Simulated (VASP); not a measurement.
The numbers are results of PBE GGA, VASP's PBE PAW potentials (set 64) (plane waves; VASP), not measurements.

VASP input:

**INCAR**
```
SYSTEM  =  Li2Se
PREC  =  Accurate; ENCUT  =  520; LREAL  =  .False.
LASPH  =  .True.
EDIFF  =  1E-6; NELM  =  100; ALGO  =  Normal
LMAXMIX  =  4
ISMEAR  =  0; SIGMA  =  0.05
GGA  =  PE
IBRION  =  2; NSW  =  40; ISIF  =  2
EDIFFG  =  -0.01
LWAVE  =  .False.; LCHARG  =  .False.
```

File POSCAR:
```
Li2Se
1.0
  0.0000000000   3.0600000000   3.0600000000
  3.0600000000   0.0000000000   3.0600000000
  3.0600000000   3.0600000000   0.0000000000
Li Se
2 1
direct
  0.2385620915   0.2614379085   0.2777777778
  0.7500000000   0.7500000000   0.7500000000
  0.0000000000   0.0000000000   0.0000000000
```

**KPOINTS**
```
Automatic mesh
0
Gamma
5 5 5
0 0 0
```

POTCAR, in this order: Li_sv Se (PBE.64 set). Program: vasp_std.

**Question.** Estimate the energy per atom (σ→0), band gap (on the k-mesh).

**Answer.** 
energy per atom (σ→0): -3.705 eV/atom
band gap (on the k-mesh): 3.15 eV

File OSZICAR:
```
...
   6 F= -.11114345E+02 E0= -.11114345E+02  d E =-.545872E-03
       N       E                     dE             d eps       ncg     rms          rms(c)
DAV:   1    -0.111139944675E+02    0.35022E-03   -0.79638E-01  1264   0.948E+00    0.875E-02
DAV:   2    -0.111147699849E+02   -0.77552E-03   -0.80197E-03  1518   0.865E-01    0.345E-02
DAV:   3    -0.111147631523E+02    0.68326E-05   -0.21259E-04  2090   0.118E-01    0.227E-02
DAV:   4    -0.111147573431E+02    0.58091E-05   -0.37633E-05  1534   0.431E-02    0.665E-03
DAV:   5    -0.111147581204E+02   -0.77730E-06   -0.39487E-06  1630   0.147E-02
   7 F= -.11114758E+02 E0= -.11114758E+02  d E =-.959058E-03
```

The compound is Li2Se in the antifluorite structure. In the starting cell one Li atom is displaced from its ideal site. This run relaxes the ions in a fixed cell.
